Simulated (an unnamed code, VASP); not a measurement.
**Cross-check of SiTe2 between VASP and the unnamed code**

One calculation is typed for both programs; each brings its own data sets. How far apart do they land? The cell is generated by rule, not measured, and may not be a known phase. The cell is taken from a series of runs on this material, whose earlier steps may have relaxed, scaled, displaced or heated it; both programs get it as it stands.

Calculated with the unnamed code; plane waves, with VASP 6.6.1 beside it; PBEsol.

The structure was built from a prototype and need not be the compound's stable phase.

### 1. Starting point

It takes space group Fm-3m (No. 225, cubic). Conventional cell: a = 6.835 Å, b = 6.835 Å, c = 6.835 Å, α = 90.00°, β = 90.00°, γ = 90.00°. Nearest to Si lie 8 Te at 2.96 Å. Nearest to Te lie 4 Si at 2.96 Å. Farther neighbours and most contacts between anions are not listed.

As a file:

```cif
data_structure
_symmetry_space_group_name_H-M 'P 1'
_symmetry_Int_Tables_number 1
_cell_length_a 4.8334
_cell_length_b 4.8334
_cell_length_c 4.8334
_cell_angle_alpha 60.000
_cell_angle_beta 60.000
_cell_angle_gamma 60.000
_cell_volume 79.84
loop_
_atom_site_label
_atom_site_type_symbol
_atom_site_fract_x
_atom_site_fract_y
_atom_site_fract_z
_atom_site_occupancy
Si1 Si 0.00000 0.00000 0.00000 1
Te2 Te 0.25000 0.25000 0.25000 1
Te3 Te 0.75000 0.75000 0.75000 1
```

### 2. VASP: zone-centre phonons, PBEsol

Second derivatives magnify differences that forces hide, and they need a tight electronic threshold.

Lines of VASP's logs that name or quote its potential files are left out.

INCAR

```
SYSTEM = SiTe2
PREC = Accurate
ENCUT = 500
EDIFF = 1E-08
NELM = 120
ISMEAR = 1
SIGMA = 0.15
LREAL = .FALSE.
ALGO = Normal
GGA = PS
NBANDS = 14
LORBIT = 11
LWAVE = .FALSE.
LCHARG = .FALSE.
ISIF = 2
IBRION = 8
LASPH = .TRUE.
GGA_COMPAT = .FALSE.
KPAR = 2
```

POSCAR

```
SiTe2
1.0
    0.0000000000      3.4177252950      3.4177252950
    3.4177252950      0.0000000000      3.4177252950
    3.4177252950      3.4177252950      0.0000000000
Si Te
1 2
Direct
    0.0000000000      0.0000000000      0.0000000000
    0.2500000000      0.2500000000      0.2500000000
    0.7500000000      0.7500000000      0.7500000000
```

KPOINTS

```
Automatic mesh
0
Gamma
12 12 12
0 0 0
```

PAW data sets: Si and Te (PBE family, release 64).

Launch:

```console
mpirun -np 2 vasp_std
```

Numbers of over 12 decimals in the logs are rounded to 6 here.

The log of the run:

```text
[banner, memory and clock lines left out]
running    2 mpi-ranks, on    1 nodes
 distrk:  each k-point on    1 cores,    2 groups
 distr:  one band on    1 cores,    1 groups

 POSCAR found type information on POSCAR SiTe
 POSCAR found :  2 types and       3 ions
|                                                                             |
|               ----> ADVICE to this user running VASP <----                  |
|                                                                             |
|     You enforced a specific xc type in the INCAR file but a different       |
|     [... a line on the potential file left out ...]
|     I HOPE YOU KNOW WHAT YOU ARE DOING!                                     |
|                                                                             |

 LDA part: xc-table for (Slater+PW92), standard interpolation
 POSCAR, INCAR and KPOINTS ok, starting setup
 FFT: planning ... GRIDC
 FFT: planning ... GRID_SOFT
 FFT: planning ... GRID
 WAVECAR not read
 entering main loop
       N       E                     dE             d eps       ncg     rms          rms(c)
DAV:   1     0.504941446429E+02    0.50494E+02   -0.56854E+03  2016   0.880E+02
DAV:   2    -0.831548044601E+01   -0.58810E+02   -0.54162E+02  2690   0.133E+02
DAV:   3    -0.116201550613E+02   -0.33047E+01   -0.32522E+01  2484   0.331E+01
DAV:   4    -0.116770504198E+02   -0.56895E-01   -0.56878E-01  2666   0.510E+00
DAV:   5    -0.116781019303E+02   -0.10515E-02   -0.10515E-02  2570   0.635E-01    0.103E+01
DAV:   6    -0.116414356667E+02    0.36666E-01   -0.27903E-02  2454   0.100E+00    0.627E+00
DAV:   7    -0.116313649795E+02    0.10071E-01   -0.23775E-02  2490   0.851E-01    0.563E-01
DAV:   8    -0.116306450613E+02    0.71992E-03   -0.26300E-03  2322   0.345E-01    0.242E-01
DAV:   9    -0.116306781156E+02   -0.33054E-04   -0.31906E-04  2518   0.981E-02    0.199E-01
DAV:  10    -0.116306678551E+02    0.10260E-04   -0.16379E-05  2454   0.250E-02    0.364E-02
DAV:  11    -0.116306681717E+02   -0.31660E-06   -0.15159E-06  2400   0.776E-03    0.147E-02
DAV:  12    -0.116306683981E+02   -0.22638E-06   -0.89921E-08  2562   0.182E-03    0.163E-03
DAV:  13    -0.116306684857E+02   -0.87631E-07   -0.87650E-08  2322   0.163E-03    0.345E-03
DAV:  14    -0.116306684945E+02   -0.87865E-08   -0.87756E-09  1662   0.614E-04
   1 F= -.11630668E+02 E0= -.11629739E+02  d E =-.278830E-02
 Linear response reoptimize wavefunctions to high precision
DAV:   1    -0.116306684903E+02    0.41819E-08   -0.24791E-09  1980   0.280E-04
DAV:   2    -0.116306684904E+02   -0.16030E-10   -0.16325E-10  1140   0.926E-05
 Linear response DOF=           2
 Linear response progress:
  Degree of freedom:   1/  2
       N       E                     dE             d eps       ncg     rms          rms(c)
RMM:   1    -0.203153462793E-01   -0.20315E-01    0.14820E-02 10749   0.800E-01
RMM:   2    -0.180859493870E-01    0.22294E-02   -0.12741E-03  7103   0.201E-01    0.753E-02
RMM:   3    -0.180428749700E-01    0.43074E-04   -0.35706E-05  7408   0.383E-02    0.424E-02
RMM:   4    -0.180065227835E-01    0.36352E-04   -0.79075E-06  7414   0.165E-02    0.348E-03
RMM:   5    -0.180068605118E-01   -0.33773E-06   -0.22719E-07  7593   0.308E-03    0.104E-03
RMM:   6    -0.180084250433E-01   -0.15645E-05   -0.22885E-08  7569   0.806E-04    0.226E-04
RMM:   7    -0.180085632487E-01   -0.13821E-06   -0.27128E-09  7662   0.189E-04    0.999E-05
RMM:   8    -0.180084741063E-01    0.89142E-07   -0.61045E-10  7625   0.725E-05    0.116E-05
RMM:   9    -0.180084401427E-01    0.33964E-07   -0.10243E-09  7961   0.150E-05    0.726E-06
RMM:  10    -0.180084355667E-01    0.45760E-08   -0.14375E-09  7642   0.830E-06    0.278E-06
 first order change of Fermi-energy   0.33036E-03
 force on displaced ion       1 direction 1 :  -1.182   0.000   0.000
 Linear response progress:
  Degree of freedom:   2/  2
       N       E                     dE             d eps       ncg     rms          rms(c)
RMM:   1    -0.486887294322E-01   -0.48689E-01    0.46344E-02 18663   0.109E+00
RMM:   2    -0.472062546986E-01    0.14825E-02   -0.24067E-03 12410   0.287E-01    0.595E-02
RMM:   3    -0.472208889368E-01   -0.14634E-04   -0.80255E-05 12853   0.572E-02    0.460E-02
RMM:   4    -0.472055702505E-01    0.15319E-04   -0.68319E-06 13048   0.167E-02    0.621E-03
RMM:   5    -0.471973643640E-01    0.82059E-05    0.18098E-07 13307   0.372E-03    0.228E-03
RMM:   6    -0.471920212342E-01    0.53431E-05   -0.38157E-08 13350   0.928E-04    0.593E-04
RMM:   7    -0.471906590585E-01    0.13622E-05   -0.67038E-08 13472   0.295E-04    0.143E-04
RMM:   8    -0.471909265483E-01   -0.26749E-06   -0.53854E-08 13680   0.101E-04    0.426E-05
RMM:   9    -0.471908931823E-01    0.33366E-07   -0.35514E-08 13700   0.275E-05    0.753E-06
RMM:  10    -0.471909099378E-01   -0.16755E-07   -0.37738E-08 13775   0.890E-06    0.209E-06
RMM:  11    -0.471909064355E-01    0.35024E-08   -0.26778E-08 13036   0.380E-06    0.757E-07
 first order change of Fermi-energy   0.20638E-04
 force on displaced ion       2 direction 1 :  -1.948  -0.000  -0.000
 Linear response finished
```

From OUTCAR (step 2):

```text
ion  position               nearest neighbor table
   1  0.000  0.000  0.000-   3 2.96   3 2.96   3 2.96   2 2.96   3 2.96   2 2.96   2 2.96   2 2.96

  LATTYP: Found a face centered cubic cell.
 ALAT       =     6.8354505900

 Subroutine GETGRP returns: Found 48 space group operations
 (whereof 48 operations were pure point group operations)

The static configuration has the point symmetry O_h .

 Found     72 irreducible k-points:

   k-points           NKPTS =     72   k-points in BZ     NKDIM =     72   number of bands    NBANDS=     14

   dimension x,y,z NGX =    36 NGY =   36 NGZ =   36
   dimension x,y,z NGXF=    72 NGYF=   72 NGZF=   72

   ENCUT  =  500.0 eV  36.75 Ry    6.06 a.u.   8.81  8.81  8.81*2*pi/ulx,y,z

   NELECT =      16.0000    total number of electrons

 k-points in reciprocal lattice and weights: Automatic mesh
   0.00000000  0.00000000  0.00000000       0.001
   0.08333333  0.00000000  0.00000000       0.005
   0.16666667  0.00000000  0.00000000       0.005
   0.25000000  0.00000000  0.00000000       0.005
   0.33333333  0.00000000  0.00000000       0.005
   0.41666667  0.00000000  0.00000000       0.005
   0.50000000  0.00000000  0.00000000       0.002
   0.08333333  0.08333333  0.00000000       0.003
   0.16666667  0.08333333  0.00000000       0.014
[...]
-0.33333333  0.50000000  0.16666667       0.007
  -0.25000000  0.50000000  0.25000000       0.003

 average (electrostatic) potential at core
       1 -82.7973       2 -87.6733       3 -87.6733

  Total        0.0291374      0.0291374      0.0291374      0.0000000      0.0000000      0.0000000
  in kB        0.5846823      0.5846823      0.5846823      0.0000000      0.0000000      0.0000000
  external PRESSURE =       0.5846823 kB  Pullay stress =       0.0000000 kB

  energy-cutoff  :      500.00
  volume of cell :       79.84
      direct lattice vectors                 reciprocal lattice vectors
     0.000000000  3.417725295  3.417725295    -0.146296135  0.146296135  0.146296135
     3.417725295  0.000000000  3.417725295     0.146296135 -0.146296135  0.146296135
     3.417725295  3.417725295  0.000000000     0.146296135  0.146296135 -0.146296135

 POSITION                                       TOTAL-FORCE (eV/Angst)
 -----------------------------------------------------------------------------------
      0.00000      0.00000      0.00000        -0.000000     -0.000000     -0.000000
      1.70886      1.70886      1.70886         0.000000      0.000000      0.000000
      5.12659      5.12659      5.12659        -0.000000     -0.000000     -0.000000
 -----------------------------------------------------------------------------------
    total drift:                                0.000000      0.000000      0.000000

 Eigenvectors and eigenvalues of the dynamical matrix
 ----------------------------------------------------

   1 f  =    3.384259 THz    21.263927 2PiTHz  112.886731 cm-1    13.996165 meV
             X         Y         Z           dx          dy          dz
      0.000000  0.000000  0.000000     0.567815    0.758788    0.000000
      1.708863  1.708863  1.708863    -0.135189   -0.180657    0.000000
      5.126588  5.126588  5.126588    -0.135189   -0.180657   -0.000000

   2 f  =    3.384259 THz    21.263927 2PiTHz  112.886731 cm-1    13.996165 meV
             X         Y         Z           dx          dy          dz
      0.000000  0.000000  0.000000    -0.000000   -0.000000    0.947721
      1.708863  1.708863  1.708863     0.000000    0.000000   -0.225639
      5.126588  5.126588  5.126588     0.000000   -0.000000   -0.225639

   3 f  =    3.384259 THz    21.263927 2PiTHz  112.886731 cm-1    13.996165 meV
             X         Y         Z           dx          dy          dz
      0.000000  0.000000  0.000000     0.758788   -0.567815    0.000000
      1.708863  1.708863  1.708863    -0.180657    0.135189   -0.000000
      5.126588  5.126588  5.126588    -0.180657    0.135189    0.000000

   4 f  =    2.509339 THz    15.766642 2PiTHz   83.702541 cm-1    10.377788 meV
             X         Y         Z           dx          dy          dz
      0.000000  0.000000  0.000000     0.000000    0.000000   -0.000000
      1.708863  1.708863  1.708863     0.341493   -0.593670   -0.175893
      5.126588  5.126588  5.126588    -0.341493    0.593670    0.175893

   5 f  =    2.509339 THz    15.766642 2PiTHz   83.702541 cm-1    10.377788 meV
             X         Y         Z           dx          dy          dz
      0.000000  0.000000  0.000000    -0.000000   -0.000000   -0.000000
      1.708863  1.708863  1.708863     0.596136    0.260950    0.276635
      5.126588  5.126588  5.126588    -0.596136   -0.260950   -0.276635

   6 f  =    2.509339 THz    15.766642 2PiTHz   83.702541 cm-1    10.377788 meV
             X         Y         Z           dx          dy          dz
      0.000000  0.000000  0.000000    -0.000000   -0.000000   -0.000000
      1.708863  1.708863  1.708863     0.167345    0.281889   -0.626526
      5.126588  5.126588  5.126588    -0.167345   -0.281889    0.626526

   7 f/i=    0.015114 THz     0.094967 2PiTHz    0.504165 cm-1     0.062508 meV
             X         Y         Z           dx          dy          dz
      0.000000  0.000000  0.000000     0.040359   -0.309959    0.064207
      1.708863  1.708863  1.708863     0.084756   -0.650939    0.134841
      5.126588  5.126588  5.126588     0.084756   -0.650939    0.134841

   8 f/i=    0.015114 THz     0.094967 2PiTHz    0.504165 cm-1     0.062508 meV
             X         Y         Z           dx          dy          dz
      0.000000  0.000000  0.000000     0.315000    0.045703    0.022629
      1.708863  1.708863  1.708863     0.661526    0.095979    0.047523
      5.126588  5.126588  5.126588     0.661526    0.095979    0.047523

   9 f/i=    0.015114 THz     0.094967 2PiTHz    0.504165 cm-1     0.062508 meV
             X         Y         Z           dx          dy          dz
      0.000000  0.000000  0.000000     0.031177   -0.060520   -0.311755
      1.708863  1.708863  1.708863     0.065473   -0.127097   -0.654711
      5.126588  5.126588  5.126588     0.065473   -0.127097   -0.654711

 ELASTIC MODULI CONTR FROM IONIC RELAXATION (kBar)
 Direction    XX          YY          ZZ          XY          YZ          ZX
 --------------------------------------------------------------------------------
 XX          -0.0000     -0.0000     -0.0000      0.0000      0.0000      0.0000
 YY          -0.0000     -0.0000     -0.0000      0.0000      0.0000      0.0000
 ZZ          -0.0000     -0.0000     -0.0000      0.0000      0.0000      0.0000
 XY           0.0000      0.0000      0.0000   -169.6406      0.0000     -0.0000
 YZ           0.0000      0.0000      0.0000      0.0000   -169.6406     -0.0000
 ZX           0.0000      0.0000      0.0000     -0.0000     -0.0000   -169.6406
 --------------------------------------------------------------------------------
```

[end of part 1 of 2]

[Lines on the potential files, build, host, timing and source positions are cut from VASP's logs without a mark.]

[Logs are printed without paths, hosts, clocks, repeated set-up lines and the standing remarks that a program may print on its own settings, such as how far it seeks lower states.]

[Hosts, paths, dates, database ids (printed as entryN), source tags and the programs' standing remarks are cut or masked in the printed files.]

[VASP runs that did not converge can be left out without a line of their own.]
